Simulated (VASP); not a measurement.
These are vdW-DF2, VASP's PBE PAW potentials (set 64) (plane waves; VASP) values and carry that method's errors.

A VASP calculation is set up with these files.

### INCAR
```
AGGAC = 0.0
ALGO = Normal
EDIFF = 1E-6
EDIFFG = -0.02
ENCUT = 520
GGA = ML
IBRION = 2
ISIF = 3
ISMEAR = 0
LASPH = .TRUE.
LCHARG = .FALSE.
LMAXMIX = 4
LREAL = .FALSE.
LUSE_VDW = .TRUE.
LWAVE = .FALSE.
NELM = 100
NSW = 60
PREC = Accurate
SIGMA = 0.05
SYSTEM = KZnF3
ZAB_VDW = -1.8867
```

**POSCAR**
```
KZnF3
1.0
  4.1520728237   0.0000000000   0.0000000000
  0.0000000000   4.1520728237   0.0000000000
  0.0000000000   0.0000000000   4.1520728237
K Zn F
1 1 3
Direct
  0.0000000000   0.0000000000   0.0000000000
  0.5000000000   0.5000000000   0.5000000000
  0.5000000000   0.0000000000   0.5000000000
  0.0000000000   0.5000000000   0.5000000000
  0.5000000000   0.5000000000   0.0000000000
```

**KPOINTS**
```
Automatic mesh
0
Gamma
5 5 5
0 0 0
```

POTCAR, in this order: K_sv Zn F (PBE.64 set). Program: vasp_std.

Output

File OSZICAR:
```
       N       E                     dE             d eps       ncg     rms          rms(c)
DAV:   1     0.462447408930E+03    0.46245E+03   -0.22605E+04   500   0.197E+03
DAV:   2     0.248946433408E+02   -0.43755E+03   -0.42709E+03   580   0.480E+02
DAV:   3    -0.127831067612E+02   -0.37678E+02   -0.37486E+02   581   0.158E+02
DAV:   4    -0.137167133383E+02   -0.93361E+00   -0.93229E+00   840   0.222E+01
DAV:   5    -0.137296227468E+02   -0.12909E-01   -0.12902E-01   664   0.196E+00    0.122E+01
DAV:   6    -0.104680346712E+02    0.32616E+01   -0.12886E+01   691   0.440E+01    0.659E+00
DAV:   7    -0.105489677420E+02   -0.80933E-01   -0.18986E+00   515   0.935E+00    0.439E+00
DAV:   8    -0.105329161588E+02    0.16052E-01   -0.70561E-01   628   0.156E+01    0.171E+00
DAV:   9    -0.104908562645E+02    0.42060E-01   -0.12923E-01   734   0.102E+01    0.603E-01
DAV:  10    -0.104869193690E+02    0.39369E-02   -0.61425E-02   726   0.522E+00    0.151E-01
DAV:  11    -0.104871637145E+02   -0.24435E-03   -0.87468E-03   613   0.905E-01    0.409E-02
DAV:  12    -0.104872445899E+02   -0.80875E-04   -0.70220E-04   712   0.550E-01    0.603E-02
DAV:  13    -0.104871829334E+02    0.61656E-04   -0.35090E-04   691   0.601E-01    0.123E-02
DAV:  14    -0.104871877586E+02   -0.48252E-05   -0.76800E-05   540   0.631E-02    0.838E-03
DAV:  15    -0.104871863028E+02    0.14558E-05   -0.27796E-06   480   0.446E-02    0.416E-03
DAV:  16    -0.104871861302E+02    0.17263E-06   -0.32693E-06   372   0.155E-02
   1 F= -.10487186E+02 E0= -.10487186E+02  d E =-.104872E+02
       N       E                     dE             d eps       ncg     rms          rms(c)
DAV:   1    -0.104966877647E+02   -0.95015E-02   -0.16947E-01   579   0.554E+00    0.745E-01
DAV:   2    -0.104884377097E+02    0.82501E-02   -0.38863E-02   543   0.198E+00    0.193E-01
DAV:   3    -0.104877673650E+02    0.67034E-03   -0.99427E-04   644   0.944E-01    0.131E-01
DAV:   4    -0.104876009892E+02    0.16638E-03   -0.47516E-04   781   0.258E-01    0.837E-02
DAV:   5    -0.104875812254E+02    0.19764E-04   -0.66777E-05   763   0.736E-02    0.185E-02
DAV:   6    -0.104875767747E+02    0.44508E-05   -0.14928E-05   885   0.128E-01    0.435E-03
DAV:   7    -0.104875767415E+02    0.33114E-07   -0.20270E-06   425   0.159E-02
   2 F= -.10487577E+02 E0= -.10487577E+02  d E =-.390611E-03
```

### OUTCAR
```
------------------------ aborting loop because EDIFF is reached ----------------------------------------
  FORCE on cell =-STRESS in cart. coord.  units (eV):
  Direction    XX          YY          ZZ          XY          YZ          ZX
  --------------------------------------------------------------------------------------
  Total        0.0187770      0.0187770      0.0187770      0.0000000      0.0000000     -0.0000000
  in kB        0.4183996      0.4183996      0.4183996      0.0000000      0.0000000     -0.0000000
  external PRESSURE =       0.4183996 kB  Pullay stress =       0.0000000 kB
  volume of cell :       71.90
      direct lattice vectors                 reciprocal lattice vectors
     4.158293451  0.000000000 -0.000000000     0.240483268 -0.000000000 -0.000000000
     0.000000000  4.158293451  0.000000000    -0.000000000  0.240483268 -0.000000000
     0.000000000  0.000000000  4.158293451     0.000000000 -0.000000000  0.240483268
 POSITION                                       TOTAL-FORCE (eV/Angst)
 -----------------------------------------------------------------------------------
      0.00000      0.00000      0.00000         0.000000     -0.000000      0.000000
      2.07915      2.07915      2.07915        -0.000000      0.000000      0.000000
      2.07915      0.00000      2.07915         0.000000      0.000000      0.000000
      0.00000      2.07915      2.07915        -0.000000      0.000000      0.000000
      2.07915      2.07915      0.00000         0.000000     -0.000000      0.000000
 -----------------------------------------------------------------------------------
    total drift:                                0.000000     -0.000000     -0.000000
  FREE ENERGIE OF THE ION-ELECTRON SYSTEM (eV)
  ---------------------------------------------------
  free  energy   TOTEN  =       -10.4875767415 eV

  energy  without entropy=      -10.4875767415  energy(sigma->0) =      -10.48757674

 reached required accuracy - stopping structural energy minimisation
```
(Selected blocks of OUTCAR.)

### CONTCAR
```
KZnF3
   1.00000000000000
     4.1582934513753838    0.0000000000000000   -0.0000000000000000
     0.0000000000000000    4.1582934513753838    0.0000000000000000
     0.0000000000000000    0.0000000000000000    4.1582934513753838
  K               Zn              F
     1     1     3
Direct
     0.0000000000000000    0.0000000000000000    0.0000000000000000
     0.5000000000000000    0.5000000000000000    0.5000000000000000
     0.5000000000000000    0.0000000000000000    0.5000000000000000
     0.0000000000000000    0.5000000000000000    0.5000000000000000
     0.5000000000000000    0.5000000000000000    0.0000000000000000
```

**OUTCAR**
```
 val. band max:       -2.0938599142   @ k =   0.4000   0.4000   0.0000

 cond. band min:       1.6992381195   @ k =   0.0000   0.0000   0.0000


 Fermi energy:        -1.7929416242

 k-point     1 :       0.0000    0.0000    0.0000
  band No.  band energies     occupation
      1     -28.7203      2.00000
      2     -22.7521      2.00000
      3     -22.2278      2.00000
      4     -22.2278      2.00000
      5     -12.1811      2.00000
      6     -12.1811      2.00000
      7     -12.1811      2.00000
      8      -5.3456      2.00000
      9      -5.3456      2.00000
     10      -5.3456      2.00000
     11      -5.2200      2.00000
     12      -5.2200      2.00000
     13      -5.2200      2.00000
     14      -4.9526      2.00000
     15      -4.9526      2.00000
     16      -3.4670      2.00000
     17      -3.4670      2.00000
     18      -3.4670      2.00000
     19      -3.3001      2.00000
     20      -3.3001      2.00000
     21      -3.3001      2.00000
     22       1.6992      0.00000
     23       6.9755      0.00000
     24       6.9755      0.00000
     25       7.0791      0.00000

 k-point     2 :       0.2000    0.0000    0.0000
  band No.  band energies     occupation
      1     -28.7155      2.00000
      2     -22.7113      2.00000
      3     -22.2628      2.00000
      4     -22.2264      2.00000
      5     -12.1849      2.00000
      6     -12.1702      2.00000
      7     -12.1702      2.00000
      8      -6.1158      2.00000
      9      -5.4120      2.00000
     10      -5.4120      2.00000
     11      -5.2189      2.00000
     12      -5.2004      2.00000
     13      -5.2004      2.00000
     14      -4.9524      2.00000
     15      -4.3748      2.00000
     16      -3.5321      2.00000
     17      -3.4489      2.00000
     18      -3.4489      2.00000
     19      -3.4293      2.00000
     20      -3.3013      2.00000
     21      -3.3013      2.00000
     22       2.4150      0.00000
     23       6.9893      0.00000
...
```

The compound is KZnF3 in the cubic perovskite structure. This run relaxes it. Symmetry was kept, so distortions that lower it aren't found. The start is the result of an earlier pass. The band edges are only those on the 5×5×5 mesh, which misses the zone-boundary points M and R, near which the valence band is highest, so the gap read from them is too wide.
